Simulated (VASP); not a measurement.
A convergence study with VASP on SrTiO$_{3}$ (cubic perovskite): a few settings are varied, all else stays as given below, so the limit is that of these other settings. The cell's lengths are 1 % over those of the tabulated start and one atom is moved, so it is off equilibrium.

```
CELL_PARAMETERS angstrom
      3.94405     0.00000     0.00000
      0.00000     3.94405     0.00000
      0.00000     0.00000     3.94405
ATOMIC_POSITIONS crystal
  Sr 0.00000 0.00000 0.00000
  Ti 0.50000 0.50000 0.50000
  O  0.50000 0.00000 0.50000
  O  0.00000 0.50000 0.50000
  O  0.51537 0.50000 0.00000
```

Method: PBEsol GGA, VASP's PBE PAW potentials (set 64) (plane waves; VASP 6.6.1). The last row used: LREAL = Auto, 700 eV cut-off, 4×4×4 Γ-centred mesh, Gaussian smearing of 0.050 eV, potentials Sr_sv Ti_sv O.

Gaps are read on the run's mesh, which can miss a band edge.

```csv
setting,E (eV/atom),pressure (GPa),largest force (eV/Å),gap on the mesh (eV),plane waves
"ENCUT = 400, LREAL = .FALSE., PREC = Normal",-8.3986,-11.32,0.326,1.730,1141
"ENCUT = 500, LREAL = .FALSE., PREC = Normal",-8.3899,-6.37,0.322,1.726,1596
"ENCUT = 600, LREAL = .FALSE., PREC = Normal",-8.3911,-6.41,0.322,1.726,2103
"ENCUT = 700, LREAL = .FALSE., PREC = Normal",-8.3927,-6.45,0.322,1.727,2612
"ENCUT = 500, LREAL = .FALSE., PREC = Accurate",-8.3899,-6.37,0.322,1.726,1596
"ENCUT = 600, LREAL = .FALSE., PREC = Accurate",-8.3911,-6.41,0.322,1.726,2103
"ENCUT = 400, LREAL = Auto, PREC = Normal",-8.3975,-11.25,0.326,1.730,1141
"ENCUT = 500, LREAL = Auto, PREC = Normal",-8.3899,-6.29,0.315,1.726,1596
"ENCUT = 600, LREAL = Auto, PREC = Normal",(withheld),-6.41,(withheld),1.726,2103
"ENCUT = 700, LREAL = Auto, PREC = Normal",-8.3918,-6.59,0.319,1.727,2612
"ENCUT = 400, LREAL = Auto, PREC = Accurate",-8.3978,-11.42,0.326,1.730,1141
"ENCUT = 500, LREAL = Auto, PREC = Accurate",(withheld),(withheld),0.321,1.726,1596
"ENCUT = 600, LREAL = Auto, PREC = Accurate",-8.3912,-6.42,0.321,1.726,2103
"ENCUT = 700, LREAL = Auto, PREC = Accurate",-8.3930,-6.50,0.322,1.727,2612
```

### Question
What belongs in the gaps?

### Answer

- ENCUT = 500, LREAL = Auto, PREC = Accurate, E (eV/atom): -8.3909
- ENCUT = 500, LREAL = Auto, PREC = Accurate, pressure (GPa): -6.56
- ENCUT = 600, LREAL = Auto, PREC = Normal, E (eV/atom): -8.3913
- ENCUT = 600, LREAL = Auto, PREC = Normal, largest force (eV/Å): 0.324

Left out are rungs that failed or repeat a setting and relaxations that didn't move; long series are thinned to 24 rows.

The compound is SrTiO3 in the cubic perovskite structure, the ideal cubic form; the compound is cubic at room temperature and distorts at low temperature. The cell was not relaxed at this level, it is distorted from the ideal structure.
